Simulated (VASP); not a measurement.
Data:

```yaml
crystal:
  lattice:
    - [0.00000, 2.97797, 2.97797]
    - [2.99286, 0.00000, 2.97797]
    - [2.99286, 2.97797, 0.00000]
  atoms:
    - { symbol: In, position: [0.00000, 0.00000, 0.00000] }
    - { symbol: P, position: [0.25000, 0.25000, 0.25000] }
```

Calculation: PBE GGA, VASP's PBE PAW potentials (set 64) (plane waves; VASP 6.6.1). Numerical set-up: 480 eV cut-off, 8×8×8 Γ-centred mesh, Gaussian smearing of 0.050 eV, potentials In_d P.

Unless said otherwise, spin-orbit coupling is left out, though it shifts the bands of the heavy elements here.

Task: What does the run give for the energy per atom (σ→0), band gap (on the k-mesh) with the smallest direct gap where there is one?

Result: 
- band gap (on the k-mesh): 0.41 eV
- smallest direct gap (on the k-mesh): 0.41 eV
- energy per atom (σ→0): -4.203 eV/atom

Only differences to runs with the same potentials and settings are physical.

The compound is InP in the zinc blende structure. This cell was strained or had an atom moved on purpose.
